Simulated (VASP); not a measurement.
VASP runs on NiSe (space group R3m) share one base input (LDA (Ceperley-Alder, Perdew-Zunger), plane waves, VASP's LDA PAW potentials (set 64)) and change the settings named in each case.

INCAR:
```
SYSTEM = NiSe
PREC = Accurate
ENCUT = 300
EDIFF = 1E-6
NELM = 100
ALGO = Normal
LREAL = .FALSE.
LASPH = .TRUE.
ISMEAR = -1
SIGMA = 0.136
LMAXMIX = 4
LWAVE = .FALSE.
LCHARG = .FALSE.
ISIF = 2
```

File POSCAR:
```
NiSe
1
    4.9729300000     2.8711220000     1.1053230000
   -4.9729300000     2.8711220000     1.1053230000
    0.0000000000    -5.7422450000     1.1053230000
Ni Se
3 3
Direct
  0.7374500000   0.9927950000   0.9927950000
  0.9927950000   0.7374500000   0.9927950000
  0.9927950000   0.9927950000   0.7374500000
  0.6141500000   0.2754100000   0.2754100000
  0.2754100000   0.6141500000   0.2754100000
  0.2754100000   0.2754100000   0.6141500000
```

File KPOINTS:
```
Regular mesh
0
Gamma
 5 5 5
0 0 0
```

POTCAR, in this order: Ni Se (LDA.64 set). Program: vasp_std.

| change | E(σ→0) (eV/atom) | pressure (GPa) | −TS (eV) |
|---|---|---|---|
| base run | -5.7166 | -6.66 | -0.2071 |
| GGA = PS, POTCAR Ni Se (PBE.64 set) | -5.3324 | -3.00 | -0.2060 |
| GGA_COMPAT = .FALSE., LNONCOLLINEAR = .TRUE., LSORBIT = .TRUE., MAGMOM = 0.0 0.0 0.0 0.0 0.0 0.0 0.0 0.0 0.0 0.0 0.0 0.0 0.0 0.0 0.0 0.0 0.0 0.0, program vasp_ncl | -5.7310 | -6.56 | -0.2079 |
| KPOINTS 7×7×7 Γ-centred mesh | -5.7147 | -6.60 | -0.2149 |
 Energies of different potentials or functionals have different zeros.  At 300 eV the pressure can carry a Pulay error.

Left out are runs that ran out of time, are held back, or changed the cell or the kind of run, fixed moments of cells without a moment, rows past the twelfth, gaps on odd meshes, pressures of charged cells and columns that move by less than the noise.

The structure comes from a computed database's NiSe entry (R3m); how it stands against other phases isn't given here. The cell was not relaxed at this level.
